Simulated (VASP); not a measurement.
A convergence study with VASP on MgS (rock salt): one setting is varied, all else stays as given below, so the limit is that of these other settings. The cell's lengths are 1 % over those of the tabulated start and one atom is moved, so it is off equilibrium.

```
MgS
1.0
    0.00000     2.62600     2.62600
    2.62600     0.00000     2.62600
    2.62600     2.62600     0.00000
Mg S
1 1
Direct
  0.00000   0.00000   0.00000
  0.48846   0.51154   0.51154
```

Method: PBE GGA, VASP's PBE PAW potentials (set 64) (plane waves; VASP). The tightest run used: 1000 eV cut-off, 10×10×10 Γ-centred mesh, Gaussian smearing of 0.050 eV, potentials Mg S.

Gaps are read on the run's mesh, which can miss a band edge.

Problem. The settings run are ENCUT = 150; ENCUT = 250; ENCUT = 350; ENCUT = 450; ENCUT = 550; ENCUT = 600; ENCUT = 650; ENCUT = 700; ENCUT = 750; ENCUT = 800; ENCUT = 850; ENCUT = 1000. From which on does the stress (every component) stay within 0.1 GPa of the tightest run?

Solution. From ENCUT = 350 on: it is off by 0.00 there and by no more than 0.1 in any finer run, while ENCUT = 250 is off by 0.98.
```
setting       E (eV/atom)  pressure (GPa)  gap on the mesh (eV)  plane waves  difference judged (GPa)
------------  -----------  --------------  --------------------  -----------  -----------------------
ENCUT = 150       -4.2279          -12.48                 2.759          169                    11.42
ENCUT = 250       -4.2443           -2.04                 2.730          332                     0.98
ENCUT = 350       -4.2481           -1.06                 2.716          548                     0.00
ENCUT = 450       -4.2482           -1.10                 2.715          801                     0.03
ENCUT = 550       -4.2484           -1.08                 2.715         1073                     0.02
ENCUT = 600       -4.2485           -1.07                 2.715         1243                     0.00
ENCUT = 650       -4.2485           -1.06                 2.715         1380                     0.00
ENCUT = 700       -4.2485           -1.07                 2.715         1540                     0.00
ENCUT = 750       -4.2485           -1.07                 2.715         1709                     0.00
ENCUT = 800       -4.2486           -1.07                 2.715         1876                     0.01
ENCUT = 850       -4.2486           -1.07                 2.715         2085                     0.01
ENCUT = 1000      -4.2486           -1.07                 2.715         2652                     0.00
```

Left out are rungs that failed or repeat a setting and relaxations that didn't move; long series are thinned to 24 rows.

The compound is MgS in the rock salt structure. The cell was not relaxed at this level, it is distorted from the ideal structure.
